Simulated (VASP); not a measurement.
Here is the system:

```
Li
1.0
   -1.74500     1.74500     1.74500
    1.74500    -1.74500     1.74500
    1.74500     1.74500    -1.74500
Li
1
Direct
  0.00000   0.00000   0.00000
```

Level of theory: vdW-DF2, VASP's PBE PAW potentials (set 64) (plane waves; VASP). Settings: 520 eV cut-off, 13×13×13 Γ-centred mesh, first-order Methfessel-Paxton smearing of 0.10 eV, potentials Li_sv.

Energy and stress use the plane-wave basis of the starting cell.

### Question
The ions, cell shape and volume are relaxed. Give the cell that the relaxation ends in.

### Answer

```
Li
1.0
   -1.69400     1.69400     1.69400
    1.69400    -1.69400     1.69400
    1.69400     1.69400    -1.69400
Li
1
Cartesian
  0.00000   0.00000   0.00000
```
Space group Im-3m (229), at a tolerance of 0.03 Å.

### Question
How do energy and volume change from the first to the last step?

### Answer
The energy (σ→0) changes by -7.1 meV/atom and the volume by -8.5 %, in 3 ionic steps.

| step | E(σ→0) (eV) | max force (eV/Å) | pressure (GPa) | volume (Å³) |
|---|---|---|---|---|
| 1 | -1.0308 | 0.000 | -1.21 | 21.25 |
| 2 | -1.0340 | 0.000 | -0.91 | 20.76 |
| 3 | -1.0379 | 0.000 | 0.00 | 19.44 |

The compound is Li in the bcc structure. This run relaxes it. Symmetry was kept, so distortions that lower it aren't found.
